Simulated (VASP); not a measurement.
# NaScTe2 in VASP: notebook, part 2 of 2

VASP 6.6.1.

### 3 Single point, PBE

File INCAR:

```
SYSTEM = NaScTe2
  PREC = Accurate
  ENCUT = 520
  EDIFF = 1E-7
  ISMEAR = -1
  SIGMA = 0.05
  LREAL = .False.
  LASPH = .True.
  NELM = 60
  ALGO = Normal
  ISIF = 2
  LWAVE = .False.
  LCHARG = .False.
  GGA = PE
  NBANDS = 23
```

File KPOINTS:

```
regular mesh
0
Gamma
  2 4 1
  0 0 0
```

File POSCAR:

```
NaScTe2
1.0
   -7.9705280000      0.0000000000      0.0000000000
   -0.0082150000      4.2765410000      0.0000000000
    0.0000000000      0.0000000000    -14.5454200000
Na Sc Te
1 1 2
Direct
    0.9712221190      0.1091791240      0.9457112961
    0.4684918021      0.6373674425      0.9288285247
    0.1759109798      0.6542434645      0.8189581325
    0.6144192557      0.1588702178      0.8245451145
```

Potentials or basis: VASP PAW PBE potentials, release 64 (Na_pv, Sc_sv, Te).

Launch:

```console
$ cat potpaw_PBE.64/Na_pv/POTCAR potpaw_PBE.64/Sc_sv/POTCAR potpaw_PBE.64/Te/POTCAR > POTCAR
$ mpirun -np 1 vasp_std > vasp.out
```

OUTCAR:

```text
SYSTEM = NaScTe2
   PREC = Accurate
   ENCUT = 520
   EDIFF = 1E-7
   ISMEAR = -1
   LREAL = .False.
   LASPH = .True.
   NELM = 60
   ISIF = 2
   GGA = PE

 ion  position               nearest neighbor table
   1  0.971  0.109  0.946-   3 3.14
   2  0.468  0.637  0.929-   4 2.80   3 2.83   4 2.94
   3  0.176  0.654  0.819-   2 2.83   1 3.14
   4  0.614  0.159  0.825-   2 2.80   2 2.94

  LATTYP: Found a simple monoclinic cell.
 ALAT       =     4.2765488903
 B/A-ratio  =     3.4012051243
 C/A-ratio  =     1.8637757230
 COS(beta)  =    -0.0019209414

  Lattice vectors:

 A1 = (  -0.0082150000,   4.2765410000,   0.0000000000)
 A2 = (   0.0000000000,   0.0000000000,  14.5454200000)
 A3 = (   7.9705280000,   0.0000000000,   0.0000000000)

Analysis of symmetry for initial positions (statically):
=====================================================================
 Subroutine PRICEL returns:
 Original cell was already a primitive cell.

 Routine SETGRP: Setting up the symmetry group for a
 simple monoclinic supercell.

 Subroutine GETGRP returns: Found  1 space group operations
 (whereof  1 operations were pure point group operations)
 out of a pool of  4 trial point group operations.

The static configuration has the point symmetry C_1 .

Analysis of symmetry for dynamics (positions and initial velocities):
=====================================================================
 Subroutine PRICEL returns:
 Original cell was already a primitive cell.

 Routine SETGRP: Setting up the symmetry group for a
 simple monoclinic supercell.

 Subroutine GETGRP returns: Found  1 space group operations
 (whereof  1 operations were pure point group operations)
 out of a pool of  4 trial point group operations.

The dynamic configuration has the point symmetry C_1 .

 Subroutine INISYM returns: Found  1 space group operations
 (whereof  1 operations are pure point group operations),
 and found     1 'primitive' translations

----------------------------------------------------------------------------------------

                                     Primitive cell

  volume of cell :     495.7994

  direct lattice vectors                    reciprocal lattice vectors
    -7.970528000  0.000000000  0.000000000    -0.125462203 -0.000241006  0.000000000
    -0.008215000  4.276541000  0.000000000     0.000000000  0.233833839  0.000000000
     0.000000000  0.000000000-14.545420000     0.000000000  0.000000000 -0.068750163

  length of vectors
     7.970528000  4.276548890 14.545420000     0.125462434  0.233833839  0.068750163

  position of ions in fractional coordinates (direct lattice)
     0.971222119  0.109179124  0.945711296
     0.468491802  0.637367443  0.928828525
     0.175910980  0.654243464  0.818958133
     0.614419256  0.158870218  0.824545114

  ion indices of the primitive-cell ions
   primitive index   ion index
                 1           1
                 2           2
                 3           3
                 4           4

----------------------------------------------------------------------------------------

 KPOINTS: regular mesh

Automatic generation of k-mesh.
 Grid dimensions read from file:
 generate k-points for:    2    4    1

 Generating k-lattice:

  Cartesian coordinates                     Fractional coordinates (reciprocal lattice)
    -0.062731101 -0.000120503  0.000000000     0.500000000  0.000000000  0.000000000
     0.000000000  0.058458460  0.000000000     0.000000000  0.250000000  0.000000000
     0.000000000  0.000000000 -0.068750163     0.000000000  0.000000000  1.000000000

  Length of vectors
     0.062731217  0.058458460  0.068750163

  Shift w.r.t. Gamma in fractional coordinates (k-lattice)
     0.000000000  0.000000000  0.000000000

 Subroutine IBZKPT returns following result:
 ===========================================

 Found      6 irreducible k-points:

 Following reciprocal coordinates:
            Coordinates               Weight
  0.000000  0.000000  0.000000      1.000000
  0.500000  0.000000  0.000000      1.000000
  0.000000  0.250000  0.000000      2.000000
  0.500000  0.250000  0.000000      2.000000
  0.000000  0.500000  0.000000      1.000000
  0.500000  0.500000  0.000000      1.000000
   k-points           NKPTS =      6   k-points in BZ     NKDIM =      6   number of bands    NBANDS=     23
   number of dos      NEDOS =    301   number of ions     NIONS =      4
   total plane-waves  NPLWV = 207360
   dimension x,y,z NGX =    60 NGY =   32 NGZ =  108
   dimension x,y,z NGXF=   120 NGYF=   64 NGZF=  216
   ions per type =               1   1   2
   NGX,Y,Z   is equivalent  to a cutoff of  12.51, 12.44, 12.34 a.u.
   NGXF,Y,Z  is equivalent  to a cutoff of  25.03, 24.88, 24.69 a.u.
 SYSTEM =  NaScTe2
   PREC   = accura    normal or accurate (medium, high low for compatibility)
   ISTART =      0    job   : 0-new  1-cont  2-samecut
   ICHARG =      2    charge: 1-file 2-atom 10-const
   ISPIN  =      1    spin polarized calculation?
   LNONCOLLINEAR =      F non collinear calculations
   LSORBIT =      F    spin-orbit coupling
   LASPH  =      T    aspherical Exc in radial PAW
   ENCUT  =  520.0 eV  38.22 Ry    6.18 a.u.  14.82  7.95 27.04*2*pi/ulx,y,z
   NELM   =     60;   NELMIN=  2; NELMDL= -5     # of ELM steps
   EDIFF  = 0.1E-06   stopping-criterion for ELM
   LREAL  =      F    real-space projection
   EDIFFG = 0.1E-05   stopping-criterion for IOM
   NSW    =      0    number of steps for IOM
   IBRION =     -1    ionic relax: 0-MD 1-quasi-New 2-CG
   NFREE  =      0    steps in history (QN), initial steepest desc. (CG)
   ISIF   =      2    stress and relaxation
   ISYM   =      2    0-nonsym 1-usesym 2-fastsym
   POTIM  = 0.5000    time-step for ionic-motion
   TEBEG  =    0.0;   TEEND  =   0.0 temperature during run
   PSTRESS=    0.0 pullay stress
   NELECT =      30.0000    total number of electrons
   NUPDOWN=      -1.0000    fix difference up-down
   EMIN   =  10.00;   EMAX   =-10.00  energy-range for DOS
   EFERMI =   0.00;   METHOD = LEGACY
   ISMEAR =    -1;   SIGMA  =   0.05  broadening in eV -4-tet -1-fermi 0-gaus
   EFERMI_NEDOS =   21; number of points for ismear=-14 and -15
   IALGO  =     38    algorithm
   IMIX   =      4    mixing-type and parameters
     AMIX     =   0.40;   BMIX     =  1.00
     AMIX_MAG =   1.60;   BMIX_MAG =  1.00
  volume/ion in A,a.u.               =     123.95       836.45
  Fermi-wavevector in a.u.,A,eV,Ry     =   0.642707  1.214541  5.620195  0.413073
  Thomas-Fermi vector in A             =   1.709466
   LORBIT       =      0    0 simple, 1 ext, 2 COOP (PROOUT), +10 PAW based schemes
   GGA     = PE    functional components
[... 5 lines left out ...]
 non-spin polarized calculation
  energy-cutoff  :      520.00
  volume of cell :      495.80
 maximum number of plane-waves:     13392
 NGX is ok and might be reduce to    60
   NGX = 29   NGY = 15   NGZ = 55

 number of electron      30.0000001 magnetization

 Free energy of the ion-electron system (eV)
  ---------------------------------------------------
  ext. energy  EPLUGINS =         0.00000000
  ---------------------------------------------------
  free energy    TOTEN  =       -14.96433017 eV

  energy without entropy =      -14.93765547  energy(sigma->0) =      -14.95099282

 E-fermi :  -1.6624     XC(G=0):  -3.2420

 val. band max:       -1.6699972626   @ k =   0.0000   0.0000   0.0000
 cond. band min:      -1.5170375945   @ k =   0.5000   0.0000   0.0000
 fundamental gap:      0.1529596682
 Fermi energy:        -1.6623569739

 k-point     1 :       0.0000    0.0000    0.0000
  band No.  band energies     occupation
      1     -52.2087      2.00000
      2     -30.9713      2.00000
      3     -30.7981      2.00000
      4     -30.7255      2.00000
      5     -26.4749      2.00000
      6     -26.4469      2.00000
[... 15 lines left out ...]
     22       0.6733      0.00000
     23       1.2391      0.00000
[... 107 lines left out ...]
      1     -52.2082      2.00000
      2     -30.9691      2.00000
      3     -30.8114      2.00000
      4     -30.7250      2.00000
      5     -26.4745      2.00000
      6     -26.4507      2.00000
[... 15 lines left out ...]
     22       0.8332      0.00000
     23       1.5992      0.00000

------------------------ aborting loop because EDIFF is reached ----------------------------------------

  FORCE on cell =-STRESS in cart. coord.  units (eV):
  Direction    XX          YY          ZZ          XY          YZ          ZX
  --------------------------------------------------------------------------------------
  -------------------------------------------------------------------------------------
  Total       -2.0872115     -1.7675820     -4.5099381      0.3400638     -0.6371907     -0.7367518
  in kB       -6.7448306     -5.7119468    -14.5738791      1.0989172     -2.0590838     -2.3808158
  external PRESSURE =      -9.0102188 kB  Pullay stress =       0.0000000 kB

 VOLUME and BASIS-vectors are now :
 -----------------------------------------------------------------------------
  energy-cutoff  :      520.00
  volume of cell :      495.80
      direct lattice vectors                 reciprocal lattice vectors
    -7.970528000  0.000000000  0.000000000    -0.125462203 -0.000241006  0.000000000
    -0.008215000  4.276541000  0.000000000     0.000000000  0.233833839  0.000000000
     0.000000000  0.000000000-14.545420000     0.000000000  0.000000000 -0.068750163

 POSITION                                       TOTAL-FORCE (eV/Angst)
 -----------------------------------------------------------------------------------
     -7.74205      0.46691    -13.75577        -0.051276      0.116775      0.661099
     -3.73936      2.72573    -13.51020         0.521034      0.277714      2.038063
     -1.40748      2.79790    -11.91209        -0.457607     -0.126456     -1.321870
     -4.89855      0.67942    -11.99335        -0.012151     -0.268033     -1.377292
 -----------------------------------------------------------------------------------
    total drift:                                0.000493      0.000262     -0.001300

  FREE ENERGIE OF THE ION-ELECTRON SYSTEM (eV)
  ---------------------------------------------------
  free  energy   TOTEN  =       -14.9643301705 eV

  energy  without entropy=      -14.9376554703  energy(sigma->0) =      -14.95099282
```

stdout:

```text
POSCAR found type information on POSCAR NaScTe
 POSCAR found :  3 types and       4 ions
 scaLAPACK will be used
 LDA part: xc-table for (Slater+PW92), standard interpolation
 POSCAR, INCAR and KPOINTS ok, starting setup
 FFT: planning ... GRIDC
 FFT: planning ... GRID_SOFT
 FFT: planning ... GRID
 WAVECAR not read
 entering main loop
```

Run time: 1.8 min. Hardware: 1 thread of Intel Xeon 6975P-C (Granite Rapids), shared host; peak memory 0.48 GiB.

Results:

```yaml
Free_energy: -14.9643 eV
Largest_force: 2.122 eV/Å
Band_gap_on_the_k_mesh: none (metal or under the smearing width)
```

Forces on the atoms (eV/Å):
```
Na  -0.051  0.117  0.661
Sc   0.521  0.278  2.038
Te  -0.458 -0.126 -1.322
Te  -0.012 -0.268 -1.377
```

Levels at points of the mesh, in eV from the Fermi level:
```
           k point  band 13  band 14  band 15  band 16  band 17  band 18
(0.00, 0.00, 0.00)    -1.42    -0.73    -0.05    -0.01     0.81     1.33
(0.50, 0.00, 0.00)    -1.62    -1.40    -0.04     0.15     0.70     1.16
(0.00, 0.50, 0.00)    -1.47    -1.31    -1.21     0.52     0.93     1.23
(0.50, 0.50, 0.00)    -1.37    -1.05    -0.81     0.59     0.86     1.25
```

Caveat: the k mesh is coarse (spacing up to 0.39 Å⁻¹), so the values aren't converged. Spin-orbit coupling is left out, which matters for the levels of Te.

### 4 Single point, PBE

File INCAR:

```
PREC = Accurate
ENCUT = 520
EDIFF = 1E-6
ISMEAR = -1
SIGMA = 0.05
LREAL = False
LASPH = True
NELM = 100
ALGO = Normal
ISIF = 2
LWAVE = False
LCHARG = False
GGA = PE
NBANDS = 23
```

File KPOINTS:

```
Automatic mesh
0
Gamma
  2 4 1
```

File POSCAR:

```
NaScTe2
1.0
   -7.9705280000      0.0000000000      0.0000000000
   -0.0082150000      4.2765410000      0.0000000000
    0.0000000000      0.0000000000    -14.5454200000
Na Sc Te
1 1 2
Direct
    0.9736144579      0.1050154786      0.9457515837
    0.4694154307      0.6354432239      0.9244644706
    0.1753095836      0.6547845560      0.8197539844
    0.6142642742      0.1597569157      0.8252795725
```

Potentials or basis: VASP PAW PBE potentials, release 64 (Na_pv, Sc_sv, Te).

Launch:

```console
$ cat potpaw_PBE.64/Na_pv/POTCAR potpaw_PBE.64/Sc_sv/POTCAR potpaw_PBE.64/Te/POTCAR > POTCAR
$ mpirun -np 1 vasp_std > vasp.out
```

OUTCAR:

```text
PREC = Accurate
   ENCUT = 520
   EDIFF = 1E-6
   ISMEAR = -1
   LREAL = False
   LASPH = True
   NELM = 100
   ISIF = 2
   GGA = PE

 ion  position               nearest neighbor table
   1  0.974  0.105  0.946-   3 3.10
   2  0.469  0.635  0.924-   4 2.75   3 2.80   4 2.91
   3  0.175  0.655  0.820-   2 2.80   1 3.10
   4  0.614  0.160  0.825-   2 2.75   2 2.91

  LATTYP: Found a simple monoclinic cell.
 ALAT       =     4.2765488903
 B/A-ratio  =     3.4012051243
 C/A-ratio  =     1.8637757230
 COS(beta)  =    -0.0019209414

  Lattice vectors:

 A1 = (  -0.0082150000,   4.2765410000,   0.0000000000)
 A2 = (   0.0000000000,   0.0000000000,  14.5454200000)
 A3 = (   7.9705280000,   0.0000000000,   0.0000000000)

Analysis of symmetry for initial positions (statically):
=====================================================================
 Subroutine PRICEL returns:
 Original cell was already a primitive cell.

 Routine SETGRP: Setting up the symmetry group for a
 simple monoclinic supercell.

[... 149 lines left out ...]

  energy without entropy =      -15.07228235  energy(sigma->0) =      -15.08486675

 E-fermi :  -1.6376     XC(G=0):  -3.2156

 val. band max:       -1.6419302551   @ k =   0.0000   0.0000   0.0000
 cond. band min:      -1.4610770103   @ k =   0.5000   0.0000   0.0000
 fundamental gap:      0.1808532448
 Fermi energy:        -1.6376146405

 k-point     1 :       0.0000    0.0000    0.0000
  band No.  band energies     occupation
      1     -52.1009      2.00000
      2     -30.8878      2.00000
      3     -30.6893      2.00000
      4     -30.6169      2.00000
      5     -26.4685      2.00000
      6     -26.4395      2.00000
[... 145 lines left out ...]
     22       0.8402      0.00000
     23       1.6536      0.00000

------------------------ aborting loop because EDIFF is reached ----------------------------------------

  FORCE on cell =-STRESS in cart. coord.  units (eV):
  Direction    XX          YY          ZZ          XY          YZ          ZX
  --------------------------------------------------------------------------------------
  -------------------------------------------------------------------------------------
  Total       -1.7207006     -0.9887889     -3.7919951      0.4886683     -0.8425872     -0.8580389
  in kB       -5.5604495     -3.1952746    -12.2538442      1.5791332     -2.7228233     -2.7727555
  external PRESSURE =      -7.0031894 kB  Pullay stress =       0.0000000 kB

 VOLUME and BASIS-vectors are now :
 -----------------------------------------------------------------------------
  energy-cutoff  :      520.00
  volume of cell :      495.80
      direct lattice vectors                 reciprocal lattice vectors
    -7.970528000  0.000000000  0.000000000    -0.125462203 -0.000241006  0.000000000
    -0.008215000  4.276541000  0.000000000     0.000000000  0.233833839  0.000000000
     0.000000000  0.000000000-14.545420000     0.000000000  0.000000000 -0.068750163

 POSITION                                       TOTAL-FORCE (eV/Angst)
 -----------------------------------------------------------------------------------
     -7.76108      0.44910    -13.75635        -0.042098      0.139311      0.653118
     -3.74671      2.71750    -13.44672         0.623964      0.405646      1.663837
     -1.40269      2.80021    -11.92367        -0.400853     -0.152853     -1.215304
     -4.89732      0.68321    -12.00404        -0.181013     -0.392105     -1.101650
 -----------------------------------------------------------------------------------
    total drift:                                0.000585     -0.000770     -0.001830

  FREE ENERGIE OF THE ION-ELECTRON SYSTEM (eV)
  ---------------------------------------------------
  free  energy   TOTEN  =       -15.0974511432 eV

  energy  without entropy=      -15.0722823501  energy(sigma->0) =      -15.08486675
```

OSZICAR:

```text
N       E                     dE             d eps       ncg     rms          rms(c)
DAV:   1     0.250769419920E+03    0.25077E+03   -0.11399E+04   332   0.921E+02
DAV:   2     0.101372718684E+02   -0.24063E+03   -0.22955E+03   306   0.284E+02
DAV:   3    -0.172128394370E+02   -0.27350E+02   -0.26386E+02   416   0.939E+01
[... 18 lines left out ...]
DAV:  22    -0.150974395203E+02   -0.26927E-04   -0.16804E-05   297   0.156E-02    0.735E-03
DAV:  23    -0.150974441699E+02   -0.46496E-05   -0.84033E-07   268   0.639E-03    0.632E-03
DAV:  24    -0.150974477429E+02   -0.35730E-05   -0.16603E-06   240   0.412E-03    0.225E-03
DAV:  25    -0.150974504851E+02   -0.27421E-05   -0.11480E-06   241   0.323E-03    0.807E-04
DAV:  26    -0.150974511432E+02   -0.65818E-06   -0.11494E-07   208   0.192E-03
   1 F= -.15097451E+02 E0= -.15084867E+02  d E =-.251688E-01
```

stdout:

```text
POSCAR found type information on POSCAR NaScTe
 POSCAR found :  3 types and       4 ions
 scaLAPACK will be used
 LDA part: xc-table for (Slater+PW92), standard interpolation
 POSCAR, INCAR and KPOINTS ok, starting setup
 FFT: planning ... GRIDC
 FFT: planning ... GRID_SOFT
 FFT: planning ... GRID
 WAVECAR not read
 entering main loop
```

Wall time 92 s (1 thread of Intel Xeon 6975P-C (Granite Rapids), shared host); peak memory 0.49 GiB.

What came out:

| Property | Result |
| --- | --- |
| Free energy | -15.0975 eV |
| Largest force | 1.823 eV/Å |
| Band gap on the k mesh | none (metal or under the smearing width) |

Forces in eV/Å, atoms in the order of the input:
```
Na  -0.042  0.139  0.653
Sc   0.624  0.406  1.664
Te  -0.401 -0.153 -1.215
Te  -0.181 -0.392 -1.102
```

Caveat: the k mesh is coarse (spacing up to 0.39 Å⁻¹), so the values aren't converged. The run has no spin-orbit coupling, so splittings on Te are missing.

### 5 Molecular dynamics, PBE

File INCAR:

```
SYSTEM = NaScTe2
  ALGO = Fast
  EDIFF = 1E-5
  ENCUT = 520
  GGA = PE
  IBRION = 0
  ISIF = 2
  ISMEAR = -1
  ISYM = 0
  LASPH = .TRUE.
  LCHARG = .TRUE.
  LREAL = .FALSE.
  LWAVE = .FALSE.
  MDALGO = 2
  NELM = 80
  NELMIN = 4
  NSW = 20
  POTIM = 1.0
  PREC = Accurate
  RANDOM_SEED = 104265 0 0
  SIGMA = 0.05
  SMASS = 0
  TEBEG = 300.0
  TEEND = 300.0
```

File KPOINTS:

```
k-points
0
G
  2 4 1
  0 0 0
```

File POSCAR:

```
NaScTe2
1.0
   -7.9705280000      0.0000000000      0.0000000000
   -0.0082150000      4.2765410000      0.0000000000
    0.0000000000      0.0000000000    -14.5454200000
Na Sc Te
1 1 2
Direct
    0.9660260000      0.1204340000      0.9429270000
    0.4645080000      0.6435570000      0.9345900000
    0.1779440000      0.6526870000      0.8180800000
    0.6147260000      0.1562180000      0.8238950000
```

Launch:

```console
$ cat potpaw_PBE.64/Na_pv/POTCAR potpaw_PBE.64/Sc_sv/POTCAR potpaw_PBE.64/Te/POTCAR > POTCAR
$ mpirun -np 1 vasp_std > vasp.out
```

It took 6.5 min on 1 thread of Intel Xeon 6975P-C (Granite Rapids), shared host; peak memory 0.64 GiB.

The path:
| step | potential energy change (eV) | largest force (eV/Å) | pressure (GPa) | volume (Å³) | temperature (K) |
| --- | --- | --- | --- | --- | --- |
| 1 | 0.0000 | 2.5076 | -1.10 | 495.80 | 295 |
| 2 | 0.0073 | 2.5268 | -1.11 | 495.80 | 281 |
| 3 | 0.0127 | 2.5251 | -1.11 | 495.80 | 268 |
| 4 | 0.0164 | 2.5362 | -1.12 | 495.80 | 259 |
| 5 | 0.0183 | 2.5407 | -1.12 | 495.80 | 256 |
| 6 | 0.0183 | 2.5406 | -1.12 | 495.80 | 259 |
| 7 | 0.0165 | 2.5370 | -1.12 | 495.80 | 268 |
| 8 | 0.0128 | 2.5320 | -1.11 | 495.80 | 282 |
| 9 | 0.0074 | 2.5243 | -1.11 | 495.80 | 301 |
| 10 | 0.0001 | 2.5153 | -1.10 | 495.80 | 326 |
| 11 | -0.0090 | 2.4998 | -1.09 | 495.80 | 355 |
| 12 | -0.0198 | 2.4840 | -1.08 | 495.80 | 387 |
| 13 | -0.0323 | 2.4647 | -1.07 | 495.80 | 421 |
| 14 | -0.0464 | 2.4456 | -1.05 | 495.80 | 455 |
| 15 | -0.0619 | 2.4229 | -1.03 | 495.80 | 486 |
| 16 | -0.0786 | 2.3983 | -1.02 | 495.80 | 512 |
| 17 | -0.0964 | 2.3731 | -1.00 | 495.80 | 531 |
| 18 | -0.1148 | 2.3428 | -0.97 | 495.80 | 541 |
| 19 | -0.1338 | 2.3140 | -0.95 | 495.80 | 541 |
| 20 | -0.1530 | 2.2863 | -0.93 | 495.80 | 532 |

Caveat: the k mesh is coarse (spacing up to 0.39 Å⁻¹), so the values aren't converged. The run has no spin-orbit coupling, so splittings on Te are missing.
